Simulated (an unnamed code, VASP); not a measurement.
**Cross-check of PtSe2 between VASP and the unnamed code**

Wanted: the spread between two codes on one cell, functional and k mesh. The structure shown is the start of the unnamed-code relaxation below; VASP solves that cell, so the two are compared at the walk's first step.

Program: the unnamed code. Level of theory: plane waves, with VASP 6.6.1 beside it; PBE. Results are calculated unless marked as measured.

### Step 1. The starting structure

The cell holds 3 atoms: 1 Pt and 2 Se. Cell: a = 3.748 Å, b = 3.664 Å, c = 29.927 Å, α = 90.0°, β = 90.0°, γ = 120.8°. Vacuum lies along c.

### Step 2. The unnamed code: relaxation, PBE

The unnamed code runs on its PAW soft_1 files.

The two programs are compared at the cell with which this relaxation starts, whose forces are those of its first step.

input.yaml reads:

```yaml
crystal:
  lattice:
    - [3.7481554773, 0.0, 0.0]
    - [-1.8740777386, 3.1486179248, 0.0]
    - [0.0, 0.0, 29.9272]
  atoms:
    - { symbol: Pt, position: [0.0, 0.0, 0.3341441899] }
    - { symbol: Se, position: [0.3355797762, 0.6711595525, 0.3785547628] }
    - { symbol: Se, position: [0.6644202238, 0.3288404475, 0.289733617] }
  periodic: [true, true, false]
kpoints:
  mp_grid: { grid: [9, 9, 1] }
hamiltonian:
  xc: pbe
  pseudopotentials: { kind: paw, paw: { folder: soft_1 } }
scf:
  occupations: { method: gaussian, width: 0.02 }
output:
  forces: true
  stress: true
  eigenvalues: true
relax:
  adjacent_minimum: "off"
  f_tol: 0.001
  max_steps: 60
```

The run is started by

```bash
> dft run input.yaml --threads 4 --pin off --max-ram 16384MiB --backend cpu --events-out ev --progress --plain --runs-dir out
```

Numbers of over 12 decimals in the logs are rounded to 6 here.

The log of the run:

```text
Warning: output.stress: scf.convergence.dr2_threshold = 1e-9 eV (the default of a walk held to its f_tol) is looser than the 3e-10 eV advised for a printed stress (1e-10 eV for each atom of the cell: 3). What an SCF threshold leaves in a stress goes as its square root, and in the free energy as the threshold itself, and one threshold admits the most on a small cell: [figures from the program's tests cut] Every solve  [...]
Engine: dft, aarch64-unknown-linux-gnu
Pseudopotentials: kind: paw
Pseudopotential: Pt, paw, valence charge 18, recommended cutoff 420 eV (normal), soft_1/Pt.paw
Pseudopotential: Se, paw, valence charge 16, recommended cutoff 420 eV (normal), soft_1/Se.paw
Functional definition: PBE
  parameter kappa = 0.804
  parameter beta = 0.066725
  exchange = pbe_x(kappa = kappa, mu = beta*pi^2/3)
  correlation = pbe_c(beta = beta)
Crystal: 3 atoms, lattice volume = 353.186 Å³
Basis set: ecut = 420 eV, 6877 PW (Γ), exchange–correlation on 54×50×432 points (8 copies of the dense FFT grid, shifted against one another)
Bands: 30, of which v1, the nominal top of the filled ones, is band 25 counted from 1 (24 counted from 0)
Symmetry: 4 space group operations
Space group: C2/m (ITA 12), of the structure as read, at distance tolerance 7.1e-5 Å
k-points: 25 of 81
Non-local potential: Pt, projectors of the file, l = 0: 3, l = 1: 2, l = 2: 2, l = 3: 1
Non-local potential: Se, projectors of the file, l = 0: 2, l = 1: 2, l = 2: 3, l = 3: 1
PAW form: soft (Blöchl's): semilocal exchange-correlation on the pseudo side does not see the compensation charge
PAW one-centre angular grid: Pt, 590 points (default); XC on 64 Gauss nodes
PAW one-centre angular grid: Se, 590 points (default); XC on 64 Gauss nodes
Initial density: superposition of atomic densities (neutral atoms: chi_scale 0, normalization atom)
Initial wavefunctions: pseudopotential atomic-orbital guess
Functional: x = pbe(κ = 0.804, μ = 0.219515), c = pbe(β = 0.066725)
SCF iter   1: F=—  HF=-23464.854787 eV  |F-HF|=—  |Δ(HF+E_count)|=         —  Δρ=3.40e-2  dr2=4.45e0  ethr=3.10e-3  ⟨swp⟩=14.5  Hψ=4776  notcnv=0
preconditioner: auto → Resta (q_TF=auto, 1.970 Å⁻¹)  ε∞=2.0  [insulator: Δε(μ)=1.587 eV  Ē_g=9.337 eV  σ=0.020 eV  W_gap=1.00  n_scr=30 (ndim 8)  ℏωp=9.3 eV  f_vac=0.786  D(μ)=0.00/eV (n_scr^D=0)  ε∞_Penn≈2.0  vacuum switching on, ρ_ref=6.3e-3 e/Å³]
SCF iter   2: F=—  HF=-23464.664008 eV  |F-HF|=—  |Δ(HF+E_count)|=   1.91e-1  Δρ=2.11e-2  dr2=3.23e0  ethr=3.10e-3  ⟨swp⟩=4.6  Hψ=2098  notcnv=0  defer=25
SCF iter   3: F=—  HF=-23464.061232 eV  |F-HF|=—  |Δ(HF+E_count)|=   6.03e-1  Δρ=8.21e-3  dr2=9.49e-2  ethr=3.10e-3  ⟨swp⟩=3.3  Hψ=1560  notcnv=0  defer=24
SCF iter   4: F=—  HF=-23464.044156 eV  |F-HF|=—  |Δ(HF+E_count)|=   1.71e-2  Δρ=7.03e-4  dr2=7.71e-4  ethr=1.90e-4  ⟨swp⟩=4.0  Hψ=1580  notcnv=0  defer=25
SCF iter   5: F=—  HF=-23464.044021 eV  |F-HF|=—  |Δ(HF+E_count)|=   1.35e-4  Δρ=2.23e-4  dr2=1.32e-4  ethr=1.54e-6  ⟨swp⟩=3.7  Hψ=1843  notcnv=0  defer=25
SCF iter   6: F=—  HF=-23464.044074 eV  |F-HF|=—  |Δ(HF+E_count)|=   5.33e-5  Δρ=6.85e-5  dr2=1.76e-5  ethr=2.63e-7  ⟨swp⟩=3.9  Hψ=1797  notcnv=0  defer=25
SCF iter   7: F=—  HF=-23464.044177 eV  |F-HF|=—  |Δ(HF+E_count)|=   1.02e-4  Δρ=1.61e-5  dr2=1.12e-6  ethr=3.53e-8  ⟨swp⟩=2.7  Hψ=1396  notcnv=0  defer=25
iter 8 did not close the SCF: its close was put off until two iterations running show no level that it waits for move by more than its bar (scf_convergence_deferred on its scf_iter line)
SCF iter   8: F=-23464.044177 eV  HF=-23464.044177 eV  |F-HF|=7.58e-8  |Δ(HF+E_count)|=   7.36e-7  Δρ=5.57e-6  dr2=7.02e-8  ethr=2.00e-10  ⟨swp⟩=19.4  Hψ=4895  notcnv=0
iter 9 did not close the SCF: its close was put off until two iterations running show no level that it waits for move by more than its bar (scf_convergence_deferred on its scf_iter line)
SCF iter   9: F=-23464.044177 eV  HF=-23464.044177 eV  |F-HF|=7.25e-9  |Δ(HF+E_count)|=   9.19e-8  Δρ=1.74e-6  dr2=1.53e-8  ethr=1.40e-10  ⟨swp⟩=6.2  Hψ=3704  notcnv=0
SCF iter  10: F=-23464.044177 eV  HF=-23464.044177 eV  |F-HF|=4.37e-10  |Δ(HF+E_count)|=   2.59e-9  Δρ=1.42e-7  dr2=1.02e-10  ethr=3.05e-11  ⟨swp⟩=4.2  Hψ=2899  notcnv=0
SCF 1 converged in 10 iterations: F = -23464.044177 eV  dr2 = 1.02e-10
  greatest PAW one-centre occupation: 1.000 electrons in one spin orbital (limit 2), on the Pt atom at site 0 (counted from 0), in its partial waves of l = 0
relax step   1: F+E_penalty+E_count = -23464.04417739 eV  Δ(F+E_penalty+E_count) = +0.000e0 eV  max|allowed force component| = 1.283e-1 eV/Å  Δτ_max = 0.0000 Å  (10 SCF iters, dr2 threshold 1.00e-7 eV, accepted)
[...]
relax step   2: F+E_penalty+E_count = -23464.04491593 eV  Δ(F+E_penalty+E_count) = -7.385e-4 eV  max|allowed force component| = 1.173e-1 eV/Å  Δτ_max = 0.0229 Å  (5 SCF iters, dr2 threshold 1.03e-6 eV, accepted)
[...]
relax step   3: F+E_penalty+E_count = -23464.04611965 eV  Δ(F+E_penalty+E_count) = -1.204e-3 eV  max|allowed force component| = 7.371e-3 eV/Å  Δτ_max = 0.0102 Å  (5 SCF iters, dr2 threshold 8.60e-7 eV, accepted)
[...]
relax step   4: F+E_penalty+E_count = -23464.04612632 eV  Δ(F+E_penalty+E_count) = -6.669e-6 eV  max|allowed force component| = 9.912e-5 eV/Å  Δτ_max = 0.0009 Å  (4 SCF iters, dr2 threshold 3.40e-9 eV, accepted)
[...]
relax step   5: F+E_penalty+E_count = -23464.04612632 eV  Δ(F+E_penalty+E_count) = -8.004e-11 eV  max|allowed force component| = 1.025e-4 eV/Å  Δτ_max = 0.0000 Å  (2 SCF iters, accepted)
SCF converged after 2 iterations
Free energy (F): -23464.046126 eV
Harris-Foulkes:  -23464.046126 eV  (|F-HF|=1.99e-9)
Internal energy: -23464.046126 eV  (E = F + TS)
E sigma→0 (E₀):  -23464.046126 eV
Fermi energy:    -4.892908 eV
--- Per-component energies (eV) ---
  E_band       = -1846.361717
  E_kinetic    = 816.450574
  E_local      = -124674.313587  (includes V_loc(G=0)·N_el)
  E_nonlocal   = -504.480905
  E_hartree    = 61831.276980
  E_xc         = -402.114825
  E_vxc        = -451.556109  (∫ρ·V_xc dr)
  E_paw        = -13744.466751  (= ΣΔE_a)
  E_vpaw       = -695.018578  (= ΣTr[D̂ρ^β])
  E_aug_tail   = 0.000389  (compensation charges beyond the density's cutoff)
  E_ewald      = 53213.601998
  E_smearing   = -0.000000  (= −TS)
  E_closure    = -0.000000  (closes the sum)
  Σ components = -23464.046126   (vs F -23464.046126, Δ=0.00e0)
--- Forces (eV/Å), atoms counted from 1 ---
  atom   1  Pt     0.00000000     0.00000000     0.00000000
  atom   2  Se     0.00000000     0.00009597    -0.00010248
  atom   3  Se    -0.00000000    -0.00009597     0.00010248
  max |Σ_I F_I| component: 6.31e-30 eV/Å
--- 2D stress c σ (N/m, compression-positive) ---
        0.631707       0.000000       0.000000
        0.000000       2.205985       0.000000
        0.000000       0.000000       0.000000
  P = ½ c Tr σ = 1.4188 N/m
--- Band table (eV; the first three rows and the last of 25) ---
  k-point 0: bands = [... 21 lower, -6.9857, -6.3582, -5.7110, -5.4954, -2.6857, -2.6815, -1.1402 (-1.1403°), -0.4283, ... 1 higher]
  k-point 1: bands = [... 21 lower, -7.3330, -6.1187, -5.7099, -5.6660, -3.4592, -2.8797, -0.7061 (-0.7064°), -0.2277, ... 1 higher]
  k-point 2: bands = [... 21 lower, -7.7932, -6.0740, -5.9266, -5.8463, -4.2617, -3.1098, 0.0176 (0.0170°), 0.1563, ... 1 higher]
  k-point 24: bands = [... 21 lower, -7.8947, -7.2630, -6.9463, -5.9481, -4.1419, -3.5170, 0.5423 (0.5423°), 0.9751, ... 1 higher]
  ° read free of the cell's end (the report's vacuum.weakly_bound_levels)
--- Relaxed structure (5 steps of the walk, 5 accepted, 0 SCFs on fresh bases) ---
  F+E_penalty+E_count = -23464.04612632 eV   max|allowed force component| = 1.025e-4 eV/Å
  cell:  # Å, volume = 353.1861 Å³
    - [3.7481554773, -2.9760408466182765e-11, 0.0]
    - [-1.874077738625, 3.148618, 0.0]
    - [0.0, 0.0, 29.9272]
  atoms:
    - { symbol: Pt, position: [0, 0, 0.3341441899] }
    - { symbol: Se, position: [0.336838, 0.673676, 0.378916] }
    - { symbol: Se, position: [0.663162, 0.326324, 0.289372] }
```

The job ended after 16 s (4 threads of Arm Neoverse V2, shared host; peak memory 0.76 GiB).

### Step 3. VASP: single point, PBE, start cell, pair 1

The same cell, functional, mesh and smearing now go to VASP, with its own data sets.

Lines of VASP's logs that name or quote its potential files are left out.

INCAR reads:

```
SYSTEM = PtSe2
PREC = Accurate
ENCUT = 400
EDIFF = 1E-06
NELM = 120
ISMEAR = 0
SIGMA = 0.02
LREAL = .FALSE.
ALGO = Normal
GGA = PE
NBANDS = 17
LASPH = .TRUE.
LORBIT = 11
LWAVE = .FALSE.
LCHARG = .FALSE.
ISIF = 2
LDIPOL = .TRUE.
IDIPOL = 3
DIPOL = 0.5 0.5 0.334
LVHAR = .TRUE.
GGA_COMPAT = .FALSE.
EFERMI = MIDGAP
NELMDL = -8
KPAR = 2
```

POSCAR reads:

```
PtSe2
1.0
    3.7481554773      0.0000000000      0.0000000000
   -1.8740777386      3.1486179248      0.0000000000
    0.0000000000      0.0000000000     29.9272000000
Pt Se
1 2
Direct
    0.0000000000      0.0000000000      0.3341441899
    0.3355797707      0.6711595414      0.3785547595
    0.6644202293      0.3288404586      0.2897336203
```

KPOINTS reads:

```
Automatic mesh
0
Gamma
9 9 1
0 0 0
```

Potentials, in the order of the species: Pt and Se (PBE family, release 64).

The run is started by

```bash
> mpirun -np 2 vasp_std
```

The log of the run:

```text
[banner, memory and clock lines left out]
running    2 mpi-ranks, on    1 nodes
 distrk:  each k-point on    1 cores,    2 groups
 distr:  one band on    1 cores,    1 groups

 POSCAR found type information on POSCAR PtSe
 POSCAR found :  2 types and       3 ions
 LDA part: xc-table for (Slater+PW92), standard interpolation
 POSCAR, INCAR and KPOINTS ok, starting setup
 FFT: planning ... GRIDC
 FFT: planning ... GRID_SOFT
 FFT: planning ... GRID
 WAVECAR not read
 entering main loop
       N       E                     dE             d eps       ncg     rms          rms(c)
DAV:   1     0.162386698747E+03    0.16239E+03   -0.59718E+03   850   0.735E+02
DAV:   2     0.321680983964E+01   -0.15917E+03   -0.15069E+03  1416   0.150E+02
DAV:   3    -0.148552520918E+02   -0.18072E+02   -0.17969E+02  1066   0.654E+01
DAV:   4    -0.151147356397E+02   -0.25948E+00   -0.25904E+00  1083   0.943E+00
DAV:   5    -0.151194662617E+02   -0.47306E-02   -0.47296E-02  1167   0.118E+00
DAV:   6    -0.151196044644E+02   -0.13820E-03   -0.13820E-03  1192   0.192E-01
DAV:   7    -0.151196100007E+02   -0.55363E-05   -0.55363E-05  1222   0.330E-02
DAV:   8    -0.151196101394E+02   -0.13874E-06   -0.13875E-06  1047   0.452E-03    0.125E+01
DAV:   9    -0.144690329056E+02    0.65058E+00   -0.47548E+00   940   0.199E+01    0.693E+00
DAV:  10    -0.143284719397E+02    0.14056E+00   -0.14224E+00   961   0.115E+01    0.317E+00
DAV:  11    -0.142713870375E+02    0.57085E-01   -0.11800E-01  1058   0.349E+00    0.694E-01
DAV:  12    -0.142686354279E+02    0.27516E-02   -0.29115E-02  1133   0.137E+00    0.212E-01
DAV:  13    -0.142687567224E+02   -0.12129E-03   -0.13153E-03  1003   0.244E-01    0.214E-01
DAV:  14    -0.142688216998E+02   -0.64977E-04   -0.50083E-05  1176   0.610E-02    0.215E-01
[...]
DAV:  20    -0.142689058867E+02    0.26745E-04   -0.18094E-04   963   0.593E-02    0.991E-03
DAV:  21    -0.142689296991E+02   -0.23812E-04   -0.90293E-06   962   0.133E-02    0.245E-02
DAV:  22    -0.142689574195E+02   -0.27720E-04   -0.48954E-06   920   0.100E-02    0.779E-03
DAV:  23    -0.142689665346E+02   -0.91151E-05   -0.15373E-06   902   0.573E-03    0.155E-03
DAV:  24    -0.142689756930E+02   -0.91584E-05   -0.41089E-07   814   0.248E-03    0.206E-03
DAV:  25    -0.142689779343E+02   -0.22413E-05   -0.79807E-08   921   0.130E-03    0.520E-04
DAV:  26    -0.142689806782E+02   -0.27439E-05   -0.24066E-07   850   0.219E-03    0.285E-03
DAV:  27    -0.142689812325E+02   -0.55438E-06   -0.14193E-07   939   0.196E-03
   1 F= -.14268981E+02 E0= -.14268981E+02  d E =0.000000E+00
```

From OUTCAR (step 3):

```text
ion  position               nearest neighbor table
   1  0.000  0.000  0.334-   2 2.50   3 2.50   2 2.52   3 2.52   2 2.52   3 2.52
   2  0.336  0.671  0.379-   1 2.50   1 2.52   1 2.52
   3  0.664  0.329  0.290-   1 2.50   1 2.52   1 2.52

  LATTYP: Found a base centered orthorhombic cell.
 ALAT       =     3.7481554773
 B/A-ratio  =     1.6800892833
 C/A-ratio  =     7.9845140313

 Subroutine GETGRP returns: Found  4 space group operations
 (whereof  2 operations were pure point group operations)

The static configuration has the point symmetry C_1h.
 The point group associated with its full space group is C_2h.

 Found     25 irreducible k-points:

   k-points           NKPTS =     25   k-points in BZ     NKDIM =     25   number of bands    NBANDS=     17

   dimension x,y,z NGX =    24 NGY =   24 NGZ =  196
   dimension x,y,z NGXF=    48 NGYF=   48 NGZF=  392

   ENCUT  =  400.0 eV  29.40 Ry    5.42 a.u.   6.11  5.98 48.80*2*pi/ulx,y,z

   NELECT =      22.0000    total number of electrons

 k-points in reciprocal lattice and weights: Automatic mesh
   0.00000000  0.00000000  0.00000000       0.012
   0.11111111  0.00000000  0.00000000       0.049
   0.22222222 -0.00000000  0.00000000       0.049
   0.33333333  0.00000000  0.00000000       0.049
   0.44444444 -0.00000000  0.00000000       0.049
   0.00000000  0.11111111  0.00000000       0.025
   0.11111111  0.11111111  0.00000000       0.049
   0.22222222  0.11111111  0.00000000       0.049
   0.33333333  0.11111111  0.00000000       0.049
[...]
0.00000000  0.44444444  0.00000000       0.025
   0.11111111  0.44444444  0.00000000       0.025

 dipolmoment           0.000000      0.000000      0.000006 electrons x Angstroem

 average (electrostatic) potential at core
       1 -77.8968       2 -61.8320       3 -61.8320

 E-fermi :  -3.0027

 k-point     1 :       0.0000    0.0000    0.0000
  band No.  band energies     occupation
    ...
      7      -6.5769      2.00000
      8      -5.0640      2.00000
      9      -4.4431      2.00000
     10      -3.8073      2.00000
     11      -3.6160      2.00000
     12      -0.7700      0.00000
     13      -0.7338      0.00000
     14       0.7874      0.00000
     15       1.4629      0.00000
     16       1.8534      0.00000
    ...

 k-point     2 :       0.1111    0.0000    0.0000
  band No.  band energies     occupation
    ...
      7      -6.6789      2.00000
      8      -5.4610      2.00000
      9      -4.2347      2.00000
     10      -3.8670      2.00000
     11      -3.6505      2.00000
     12      -1.5625      0.00000
     13      -0.9234      0.00000
     14       1.2018      0.00000
     15       1.6616      0.00000
     16       2.1007      0.00000
    ...

 k-point     3 :       0.2222   -0.0000    0.0000
  band No.  band energies     occupation
    ...
      7      -6.7979      2.00000
      8      -5.9698      2.00000
      9      -4.1804      2.00000
     10      -4.0518      2.00000
     11      -3.8805      2.00000
     12      -2.3893      0.00000
     13      -1.1344      0.00000
     14       1.8994      0.00000
     15       2.0576      0.00000
     16       2.3837      0.00000
    ...

  Total        0.6053169      1.9829107      0.3149712      0.0000000      0.1936459      0.0000000
  in kB        2.7459316      8.9951848      1.4288208      0.0000000      0.8784463      0.0000000
  external PRESSURE =       4.3899791 kB  Pullay stress =       0.0000000 kB

  energy-cutoff  :      400.00
  volume of cell :      353.19
      direct lattice vectors                 reciprocal lattice vectors
     3.748155477  0.000000000  0.000000000     0.266797897  0.158799833  0.000000000
    -1.874077739  3.148617925  0.000000000     0.000000000  0.317599666  0.000000000
     0.000000000  0.000000000 29.927200000     0.000000000  0.000000000  0.033414419

 POSITION                                       TOTAL-FORCE (eV/Angst)
 -----------------------------------------------------------------------------------
      0.00000      0.00000     10.00000         0.000000      0.000000      0.000000
      0.00000      2.11322     11.32908         0.000000      0.073035      0.129277
      1.87408      1.03539      8.67092        -0.000000     -0.073035     -0.129277
 -----------------------------------------------------------------------------------
    total drift:                               -0.000000     -0.000000      0.000064

  FREE ENERGIE OF THE ION-ELECTRON SYSTEM (eV)
  ---------------------------------------------------
  free  energy   TOTEN  =       -14.2689812325 eV

  energy  without entropy=      -14.2689812325  energy(sigma->0) =      -14.26898123

 vacuum level on the upper side and lower side of the slab         1.911         1.911

 total charge
# of ion       s       p       d       tot
------------------------------------------
    1        0.680   0.707   8.001   9.387
    2        1.477   2.254   0.057   3.788
    3        1.477   2.254   0.057   3.788
--------------------------------------------------
tot          3.633   5.215   8.115  16.964

[... 3 further parts left out ...]
```

The run ends at a pressure of 0.44 GPa, with forces up to 0.15 eV/Å.

### Step 4. Differences

Known differences besides the potentials themselves: the unnamed code cuts the interaction across the vacuum, VASP repeats the sheet with a dipole correction (LDIPOL); the data sets hold 50 valence electrons in the unnamed code (on its PAW soft_1 files) and 22 in VASP; the cutoff is 420 eV in the unnamed code and 400 eV in VASP. Total energies have different zeros and are not compared.

Forces (eV/Å; atoms numbered as in POSCAR):

```csv
atom,"unnamed code x, y, z","VASP x, y, z"
Pt1,"0.000, 0.000, 0.000","0.000, 0.000, 0.000"
Se2,"0.000, 0.073, 0.128","0.000, 0.073, 0.129"
Se3,"0.000, -0.073, -0.128","0.000, -0.073, -0.129"
```

The forces differ by 0.5 meV/Å r.m.s., which is 0.7 % of the r.m.s. force of 0.070 eV/Å (both taken over all components). Where the cell holds vacuum, a pressure given here is an average over it and none of the material.

### Step 5. The unnamed code: relaxation, PBE

The two programs are compared at the cell with which this relaxation starts, whose forces are those of its first step.

The structure compared here is the start of the unnamed-code relaxation; VASP solves that cell, so the two are compared at the walk's first step.

input.yaml, the sections that differ from step 2:

```yaml
crystal:
  lattice:
    - [3.6731923677, 0.0, 0.0]
    - [-1.8365961838, 3.2459978606, 0.0]
    - [0.0, 0.0, 29.9272]
  atoms:
    - { symbol: Pt, position: [0.0, 0.0, 0.3341441899] }
    - { symbol: Se, position: [0.3322672236, 0.6645344472, 0.3781994951] }
    - { symbol: Se, position: [0.6677327764, 0.3354655528, 0.2900888847] }
  periodic: [true, true, false]
# kpoints, hamiltonian, scf, output, relax: as in step 2
```

The run is started by

```bash
> dft run input.yaml --threads 4 --pin off --max-ram 16384MiB --backend cpu --events-out ev --progress --plain --runs-dir out
```

The log of the run:

```text
[...]
Crystal: 3 atoms, lattice volume = 356.827 Å³
Basis set: ecut = 420 eV, 7001 PW (Γ), exchange–correlation on 50×50×432 points (8 copies of the dense FFT grid, shifted against one another)
Bands: 30, of which v1, the nominal top of the filled ones, is band 25 counted from 1 (24 counted from 0)
Symmetry: 4 space group operations
[...]
--- Relaxed structure (5 steps of the walk, 5 accepted, 0 SCFs on fresh bases) ---
  F+E_penalty+E_count = -23464.06005311 eV   max|allowed force component| = 1.374e-4 eV/Å
  cell:  # Å, volume = 356.8272 Å³
    - [3.6731923677, -2.82902524967935e-11, 0.0]
    - [-1.836596183825, 3.245998, 0.0]
    - [0.0, 0.0, 29.9272]
  atoms:
    - { symbol: Pt, position: [0, 0, 0.3341441899] }
    - { symbol: Se, position: [0.331132, 0.662265, 0.378554] }
    - { symbol: Se, position: [0.668868, 0.337735, 0.289734] }
[key lines of the parts left out:]
SCF converged after 2 iterations
Free energy (F): -23464.060053 eV
Fermi energy:    -4.943786 eV
P = ½ c Tr σ = 0.9373 N/m
```

Run time: 17 s. Hardware: 4 threads of Arm Neoverse V2, shared host; peak memory 0.75 GiB.

(Continued in part 2 of 2.)

[Lines on the potential files, build, host, timing and source positions are cut from VASP's logs without a mark.]

[Logs are printed without paths, hosts, clocks, repeated set-up lines and the standing remarks that a program may print on its own settings, such as how far it seeks lower states.]

[Hosts, paths, dates, database ids (printed as entryN), source tags and the programs' standing remarks are cut or masked in the printed files.]

[VASP runs that did not converge can be left out without a line of their own.]
